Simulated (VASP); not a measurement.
Here is the system:

```xyz
2
Lattice="0.0000 2.2746 2.2746 2.2746 0.0000 2.2746 2.2746 2.2746 0.0000" Properties=species:S:1:pos:R:3 pbc="T T T"
Ta     0.0000     0.0000     0.0000
C      2.2746     2.2746     2.2746
```

Method: PBEsol GGA, VASP's PBE PAW potentials (set 64) (plane waves; VASP). Numerical set-up: 520 eV cut-off, 12×12×12 Γ-centred mesh, first-order Methfessel-Paxton smearing of 0.10 eV, potentials Ta_pv C.

Q: Give the stress tensor in GPa (positive for a compressed cell).

A: 
```
-20.92    0.00    0.00
  0.00  -20.92    0.00
  0.00    0.00  -20.92
```
The pressure is its mean diagonal, -20.92 GPa.

The compound is TaC in the rock salt structure. The cell was not relaxed at this level. The run is one of a series of settings (GGA = PS against the base run), some of them coarse on purpose. The electron count is odd and the run is not spin-polarised, which forces a metal.
